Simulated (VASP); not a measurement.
# Ge2Mo (P1) in VASP: further runs

The runs below take Ge2Mo through single point, with PBE.

Program: VASP 6.6.1. These are calculated values, not measurements. Logs are shortened: lines on timing, memory, paths and dates and some standing lists are left out, and cuts for length are marked.

**1. The cell of the first run**

The typed cell holds 12 atoms: a = 6.266 Å, b = 3.360 Å, c = 8.808 Å, α = 92.35°, β = 90.87°, γ = 93.20°.

**2. Single point, PBE**

File INCAR:

```
  PREC = Accurate
  ENCUT = 410
  EDIFF = 1E-6
  ISMEAR = -1
  SIGMA = 0.1
  LREAL = False
  LASPH = True
  NELM = 120
  ALGO = Normal
  ISIF = 2
  LWAVE = False
  LCHARG = False
  GGA = PE
  NBANDS = 96
  GGA_COMPAT = False
```

File KPOINTS:

```
Automatic mesh
0
Gamma
  3 4 2
```

File POSCAR:

```
Ge2Mo
1.0
    6.2637800000     -0.1743300000     -0.0504060000
   -0.0948470000      3.3575690000     -0.0711980000
   -0.0681980000     -0.1770550000      8.8055920000
Ge Mo
8 4
Direct
    0.8571710082      0.2588950835      0.0447402485
    0.6414690197      0.7636108522      0.5372388878
    0.3697616758      0.2334232200      0.4663523444
    0.1308081017      0.7458679136      0.9598498110
    0.9230968602      0.2443870620      0.6357117716
    0.5707373635      0.7576324158      0.1310466690
    0.4492936303      0.2514881475      0.8683767710
    0.0531864626      0.7518569640      0.3739834447
    0.2419075247      0.2548738573      0.1696016690
    0.2544458521      0.7186395253      0.6683925731
    0.7608769550      0.2518677580      0.3363288061
    0.7477597220      0.7614431257      0.8344349595
```

Potentials or basis: VASP PAW PBE potentials, release 64 (Ge_d, Mo_sv).

Started as:

```console
> cat potpaw_PBE.64/Ge_d/POTCAR potpaw_PBE.64/Mo_sv/POTCAR > POTCAR
> mpirun -np 1 vasp_std > vasp.out
```

OUTCAR:

```text
PREC = Accurate
   ENCUT = 410
   EDIFF = 1E-6
   ISMEAR = -1
   LREAL = False
   LASPH = True
   NELM = 120
   ISIF = 2
   GGA = PE

 ion  position               nearest neighbor table
   1  0.857  0.259  0.045-   4 2.45  12 2.50   6 2.54   4 2.59   6 2.62   9 2.64  11 2.65  12 2.66

   2  0.641  0.764  0.537-   5 2.45   3 2.45   3 2.48  11 2.55  11 2.57  12 2.69  10 2.70   5 2.71

   3  0.370  0.233  0.466-   2 2.45   2 2.48  10 2.51   8 2.59  10 2.61  11 2.72   9 2.73   8 2.84

   4  0.131  0.746  0.960-   1 2.45   9 2.53   1 2.59  12 2.63   9 2.64  10 2.69   7 2.70   7 2.77

   5  0.923  0.244  0.636-   2 2.45  10 2.55  12 2.64  12 2.70   2 2.71  11 2.81  10 2.82
   6  0.571  0.758  0.131-   1 2.54   1 2.62   9 2.63  11 2.63   9 2.74  11 2.83  12 2.85   7 2.88

   7  0.449  0.251  0.868-  12 2.49  12 2.57  10 2.69   4 2.70  10 2.73   4 2.77   6 2.88   9 2.97

   8  0.053  0.752  0.374-  11 2.42  11 2.58   3 2.59   9 2.73   9 2.75   3 2.84  10 2.88
   9  0.242  0.255  0.170-   4 2.53   6 2.63   1 2.64   4 2.64   3 2.73   8 2.73   6 2.74   8 2.75
                             7 2.97  11 3.37
  10  0.254  0.719  0.668-   3 2.51   5 2.55   3 2.61   7 2.69   4 2.69   2 2.70   7 2.73   5 2.82
                             8 2.88  12 3.39
  11  0.761  0.252  0.336-   8 2.42   2 2.55   2 2.57   8 2.58   6 2.63   1 2.65   3 2.72   5 2.81
                             6 2.83   9 3.37
  12  0.748  0.761  0.834-   7 2.49   1 2.50   7 2.57   4 2.63   5 2.64   1 2.66   2 2.69   5 2.70
                             6 2.85  10 3.39

  LATTYP: Found a triclinic cell.
 ALAT       =     9.5546678485
 B/A-ratio  =     1.1394232805
 C/A-ratio  =     0.3516252933
 COS(alpha) =     0.0010692691
 COS(beta)  =     0.3894735494
 COS(gamma) =     0.7542186971

  Lattice vectors:

 A1 = (   0.0266490000,  -3.5346240000,   8.8767900000)
 A2 = (  -6.3319780000,  -0.0027250000,   8.8559980000)
 A3 = (   0.0948470000,  -3.3575690000,   0.0711980000)

Analysis of symmetry for initial positions (statically):
=====================================================================
 Subroutine PRICEL returns:
 Original cell was already a primitive cell.

 Routine SETGRP: Setting up the symmetry group for a
 triclinic supercell.

 Subroutine GETGRP returns: Found  1 space group operations
 (whereof  1 operations were pure point group operations)
 out of a pool of  2 trial point group operations.

The static configuration has the point symmetry C_1 .

Analysis of symmetry for dynamics (positions and initial velocities):
[... 133 lines left out ...]
   EMIN   =  10.00;   EMAX   =-10.00  energy-range for DOS
   EFERMI =   0.00;   METHOD = LEGACY
   ISMEAR =    -1;   SIGMA  =   0.10  broadening in eV -4-tet -1-fermi 0-gaus
   EFERMI_NEDOS =   21; number of points for ismear=-14 and -15
   IALGO  =     38    algorithm
   IMIX   =      4    mixing-type and parameters
     AMIX     =   0.40;   BMIX     =  1.00
     AMIX_MAG =   1.60;   BMIX_MAG =  1.00
  volume/ion in A,a.u.               =      15.41       104.01
  Fermi-wavevector in a.u.,A,eV,Ry     =   1.585467  2.996099 34.201050  2.513706
  Thomas-Fermi vector in A             =   2.684927
   LORBIT       =      0    0 simple, 1 ext, 2 COOP (PROOUT), +10 PAW based schemes
   GGA     = PE    functional components
   LHFCALC =     F    Hartree Fock is set to
   AEXX    =    0.0000 exact exchange contribution
   IVDW    =     0    specifies the selected vdW correction
   LEPSILON=     F    determine dielectric tensor
   LRPA    =     F    only Hartree local field effects (RPA)
 non-spin polarized calculation
  energy-cutoff  :      410.00
  volume of cell :      184.95
 maximum number of plane-waves:      3502
 NGX is ok and might be reduce to    42
   NGX = 21   NGY = 11   NGZ = 29

 number of electron     168.0000052 magnetization

 Free energy of the ion-electron system (eV)
  ---------------------------------------------------
  ext. energy  EPLUGINS =         0.00000000
  ---------------------------------------------------
  free energy    TOTEN  =       -80.33069786 eV

  energy without entropy =      -80.24795793  energy(sigma->0) =      -80.28932790

 E-fermi :  10.1112     XC(G=0): -12.6577

 val. band max:       10.1102010922   @ k =  -0.0000   0.0000   0.5000
 cond. band min:      10.1561789739   @ k =   0.3333   0.0000   0.0000
 fundamental gap:      0.0459778816
 Fermi energy:        10.1112407947

 k-point     1 :       0.0000    0.0000    0.0000
  band No.  band energies     occupation
      1     -50.7356      2.00000
      2     -50.7172      2.00000
      3     -50.7024      2.00000
      4     -50.6666      2.00000
      5     -24.9714      2.00000
      6     -24.9444      2.00000
[... 1375 lines left out ...]
     95      13.2305      0.00000
     96      13.4224      0.00000

------------------------ aborting loop because EDIFF is reached ----------------------------------------

  FORCE on cell =-STRESS in cart. coord.  units (eV):
  Direction    XX          YY          ZZ          XY          YZ          ZX
  --------------------------------------------------------------------------------------
  -------------------------------------------------------------------------------------
  Total       13.7277155     17.1397924     -0.6838455      9.5181769      6.3276749      2.8305964
  in kB      118.9177991    148.4752793     -5.9238845     82.4522226     54.8141586     24.5203435
  external PRESSURE =      87.1563980 kB  Pullay stress =       0.0000000 kB

 VOLUME and BASIS-vectors are now :
 -----------------------------------------------------------------------------
  energy-cutoff  :      410.00
  volume of cell :      184.95
      direct lattice vectors                 reciprocal lattice vectors
     6.263780000 -0.174330000 -0.050406000     0.159785109  0.004541902  0.001328836
    -0.094847000  3.357569000 -0.071198000     0.008348074  0.298198873  0.006060572
    -0.068198000 -0.177055000  8.805592000     0.000982159  0.002437099  0.113620808

 POSITION                                       TOTAL-FORCE (eV/Angst)
 -----------------------------------------------------------------------------------
      5.34152      0.71191      0.33233         0.663834      0.106680      0.472132
      3.90896      2.35693      4.64400        -0.373861     -0.526461      0.836374
      2.26216      0.63670      4.07125        -0.799350     -0.258010     -1.186335
      0.68315      2.31155      8.39235         0.709940      0.170379     -0.535616
      5.71554      0.54707      5.53389         1.187355      0.321357      0.261937
      3.49418      2.42110      1.07123        -1.032056     -0.258868      0.405532
      2.73120      0.61231      7.60602        -1.437079     -0.319244     -0.024271
      0.23633      2.44892      3.23693         1.721773      0.397384     -0.153395
      1.47951      0.78356      1.46310         0.800427     -0.010881      0.951772
      1.48005      2.25018      5.82160        -0.046796      1.373904      1.072989
      4.71914      0.65347      2.90529        -1.795187     -0.473593     -1.105410
      4.55467      2.27850      7.25579         0.401001     -0.522648     -0.995708
 -----------------------------------------------------------------------------------
    total drift:                                0.002408     -0.000597      0.000286

  FREE ENERGIE OF THE ION-ELECTRON SYSTEM (eV)
  ---------------------------------------------------
  free  energy   TOTEN  =       -80.3306978593 eV

  energy  without entropy=      -80.2479579321  energy(sigma->0) =      -80.28932790
```

OSZICAR:

```text
N       E                     dE             d eps       ncg     rms          rms(c)
DAV:   1     0.302427421413E+04    0.30243E+04   -0.59671E+04  3488   0.429E+03
DAV:   2     0.586104477365E+03   -0.24382E+04   -0.23484E+04  2704   0.125E+03
DAV:   3    -0.521856206656E+01   -0.59132E+03   -0.57301E+03  2728   0.349E+02
DAV:   4    -0.800021639712E+02   -0.74784E+02   -0.71840E+02  3248   0.119E+02
DAV:   5    -0.833305220544E+02   -0.33284E+01   -0.32791E+01  3192   0.276E+01    0.323E+01
DAV:   6    -0.810745792701E+02    0.22559E+01   -0.23517E+01  3952   0.160E+01    0.760E+00
DAV:   7    -0.807602130268E+02    0.31437E+00   -0.70621E+00  3288   0.109E+01    0.760E+00
DAV:   8    -0.805023363559E+02    0.25788E+00   -0.28005E+00  3328   0.772E+00    0.428E+00
DAV:   9    -0.803340809256E+02    0.16826E+00   -0.64490E-01  3824   0.436E+00    0.899E-01
DAV:  10    -0.803346011288E+02   -0.52020E-03   -0.10143E-01  3616   0.186E+00    0.568E-01
DAV:  11    -0.803305894566E+02    0.40117E-02   -0.20037E-02  3584   0.122E+00    0.384E-01
DAV:  12    -0.803306515777E+02   -0.62121E-04   -0.56362E-03  3040   0.598E-01    0.139E-01
DAV:  13    -0.803307406147E+02   -0.89037E-04   -0.11411E-03  3472   0.374E-01    0.668E-02
DAV:  14    -0.803307020793E+02    0.38535E-04   -0.33396E-04  3384   0.144E-01    0.337E-02
DAV:  15    -0.803306947209E+02    0.73584E-05   -0.90700E-05  3392   0.105E-01    0.146E-02
DAV:  16    -0.803306974051E+02   -0.26842E-05   -0.28373E-05  2880   0.678E-02    0.559E-03
DAV:  17    -0.803306978593E+02   -0.45424E-06   -0.40061E-06  2192   0.413E-02
   1 F= -.80330698E+02 E0= -.80289328E+02  d E =-.827399E-01
```

It took 5.7 min on 1 thread of Oxide Virtual Turin-like, shared host; peak memory 0.26 GiB.

Results:

- Free energy: -80.3307 eV
- Pressure: 8.7 GPa
- Largest force: 2.161 eV/Å
- Band gap on the k mesh: 0.05 eV (least direct gap 0.15 eV)

Forces in eV/Å, atoms in the order of the input:
```
Ge   0.664  0.107  0.472
Ge  -0.374 -0.526  0.836
Ge  -0.799 -0.258 -1.186
Ge   0.710  0.170 -0.536
Ge   1.187  0.321  0.262
Ge  -1.032 -0.259  0.406
Ge  -1.437 -0.319 -0.024
Ge   1.722  0.397 -0.153
Mo   0.800 -0.011  0.952
Mo  -0.047  1.374  1.073
Mo  -1.795 -0.474 -1.105
Mo   0.401 -0.523 -0.996
```

Caveat: the k points lie up to 0.47 Å⁻¹ apart; forces of over 1 eV/Å act on the atoms, so gaps and moduli don't describe the material at rest. A k mesh can miss the band edges.

**3. Single point, PBE**

File INCAR:

```
PREC = Accurate ; ENCUT = 410
EDIFF = 1E-6 ; ISMEAR = -1
SIGMA = 0.1 ; LREAL = False
LASPH = True ; NELM = 120
ALGO = Normal ; ISIF = 2
LWAVE = False ; LCHARG = False
GGA = PE ; NBANDS = 96
GGA_COMPAT = False
```

KPOINTS is that of step 2.

File POSCAR:

```
Ge2Mo
1.0
    6.2637800000     -0.1743300000     -0.0504060000
   -0.0948470000      3.3575690000     -0.0711980000
   -0.0681980000     -0.1770550000      8.8055920000
Ge Mo
8 4
Direct
    0.8582634040      0.2604515507      0.0433311303
    0.6426902508      0.7602726785      0.5364930988
    0.3669767381      0.2203548980      0.4692593817
    0.1368190143      0.7409703994      0.9561920550
    0.9240275427      0.2561747723      0.6359252920
    0.5634003344      0.7632673135      0.1302990036
    0.4432925493      0.2447865208      0.8655640546
    0.0553828484      0.7512433310      0.3689668623
    0.2461765333      0.2488959477      0.1717735353
    0.2568307927      0.7312213113      0.6721961803
    0.7587270101      0.2574733691      0.3370405968
    0.7423427538      0.7550828922      0.8360413383
```

Potentials or basis: VASP PAW PBE potentials, release 64 (Ge_d, Mo_sv).

Started as:

```console
> cat potpaw_PBE.64/Ge_d/POTCAR potpaw_PBE.64/Mo_sv/POTCAR > POTCAR
> mpirun -np 1 vasp_std > vasp.out
```

Run time: 5.8 min. Hardware: 1 thread of Oxide Virtual Turin-like, shared host; peak memory 0.27 GiB.

Results (log left out):

```yaml
Free_energy: -80.4846 eV
Pressure: 8.5 GPa
Largest_force: 2.128 eV/Å
Band_gap_on_the_k_mesh: 0.07 eV (least direct gap 0.20 eV)
```

Forces in eV/Å, atoms in the order of the input:
```
Ge   0.552 -0.018  0.642
Ge  -0.356 -0.359  1.005
Ge  -0.591  0.444 -1.171
Ge   0.133  0.238  0.097
Ge   0.928 -0.006  0.293
Ge  -0.417 -0.321  0.364
Ge  -0.879 -0.013  0.269
Ge   1.410  0.398  0.003
Mo   0.180  0.134  0.533
Mo  -0.377  0.437  0.427
Mo  -1.508 -0.787 -1.278
Mo   0.925 -0.147 -1.184
```

Stress tensor (GPa, compression positive):
```
11.41  8.07  1.96
 8.07 14.63  5.10
 1.96  5.10 -0.59
```

Levels at points of the mesh, in eV from the valence-band top:
```
           k point  band 82  band 83  band 84  band 85  band 86  band 87
(0.00, 0.00, 0.00)    -0.60    -0.36    -0.26     0.07     0.20     0.76
(0.00, 0.50, 0.00)    -1.43    -1.13    -1.00     1.05     1.12     1.36
(0.00, 0.00, 0.50)    -0.92    -0.02     0.00     0.34     0.39     1.46
(0.00, 0.50, 0.50)    -1.17    -1.03    -0.84     0.92     0.96     1.56
```

Caveat: the k points lie up to 0.47 Å⁻¹ apart; forces of over 1 eV/Å act on the atoms, so gaps and moduli don't describe the material at rest. A k mesh can miss the band edges.
